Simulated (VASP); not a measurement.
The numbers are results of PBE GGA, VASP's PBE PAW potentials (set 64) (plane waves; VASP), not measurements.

A VASP calculation is set up with these files.

File KPOINTS:
```
Automatic mesh
0
Gamma
5 5 3
0 0 0
```

INCAR:
```
ALGO = Normal
SIGMA = 0.02   ! width (eV)
PREC = Accurate
NELM = 100   ! most electronic steps
SYSTEM = SnS2
ENCUT = 300
LASPH = T   ! aspherical one-centre terms
LWAVE = F
EDIFF = 1E-6   ! SCF stop (eV)
GGA = PE   ! PBE
ISMEAR = -1
LMAXMIX = 4   ! l cut-off of mixed one-centre charges
LREAL = F   ! projection in real space or not
ISIF = 2
LCHARG = F
```

POSCAR:
```
SnS2
11.80
  0.1546610169  -0.2678807627   0.0000000000
  0.1546610169   0.2678807627   0.0000000000
  0.0000000000   0.0000000000   0.5000000000
Sn S
1 2
Cartesian
  0.0000000000   0.0000000000   0.0000000000
  0.1546610169   0.0892937662   0.1250000000
  0.1546610169  -0.0892937662   0.3750000000
```

POTCAR, in this order: Sn_d S (PBE.64 set). Program: vasp_std.

At this cut-off the stress carries a Pulay error, which pulls relaxed volumes low.

Task: Predict the energy per atom (σ→0), pressure.

Result: 
```yaml
energy per atom (σ→0): -4.376 eV/atom
pressure: 2.93 GPa
```

OSZICAR:
```
...
DAV:   8    -0.131279868478E+02    0.62704E-03   -0.26794E-02   525   0.177E+00    0.667E-01
DAV:   9    -0.131284346347E+02   -0.44779E-03   -0.24324E-03   506   0.376E-01    0.149E-01
DAV:  10    -0.131284271579E+02    0.74768E-05   -0.33166E-04   605   0.161E-01    0.770E-02
DAV:  11    -0.131284815558E+02   -0.54398E-04   -0.81890E-05   473   0.585E-02    0.179E-02
DAV:  12    -0.131284831118E+02   -0.15560E-05   -0.33850E-06   555   0.142E-02    0.154E-02
DAV:  13    -0.131284852262E+02   -0.21145E-05   -0.42142E-06   431   0.156E-02    0.330E-03
DAV:  14    -0.131284852197E+02    0.65152E-08   -0.10530E-07   276   0.251E-03
   1 F= -.13128485E+02 E0= -.13128485E+02  d E =-.184367E-11
```

The structure is a typed SnS2 crystal (P-3m1). The cell was not relaxed at this level. The run is one of a series of settings (KPOINTS 5×5×3 Γ-centred mesh against the base run), some of them coarse on purpose.
